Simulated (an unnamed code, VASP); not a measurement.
## KTaGa3 in VASP and in the unnamed code

```
K Ta Ga
1.0
     4.48468    0.00000    0.00000
     0.00000    4.48468    0.00000
     0.00000    0.00000    4.48468
K Ta Ga
1 1 3
Cartesian
  0.0000 0.0000 0.0000
  2.2423 2.2423 2.2423
  2.2423 2.2423 0.0000
  0.0000 2.2423 2.2423
  2.2423 0.0000 2.2423
```

The cell was built by a generator and needn't be a form met in nature.

Alike in both runs: task single point; functional PBE; k mesh 4 × 4 × 4; occupations gaussian, width 0.018 eV; non-collinear spin, spin-orbit coupling.

|  | VASP | unnamed code |
| --- | --- | --- |
| version | VASP 6.6.1 | unnamed code |
| potentials or method | VASP PAW PBE potentials, release 64 (K_sv, Ta_pv, Ga_d) | PAW plane waves |
| plane-wave cutoff (eV) | 520 | 420 |
| valence electrons in the cell | 59 | 61 |

|  | VASP | unnamed code | unnamed code less VASP |
| --- | --- | --- | --- |
| gap on the k mesh at the Fermi level (eV) | none | none | - |
| net moment per atom (μB) | 0.00 | 0.00 | 0.000 |

A gap of «none» marks a metal or a gap that the smearing closes. The two sets of potentials don't hold the same shells in valence.
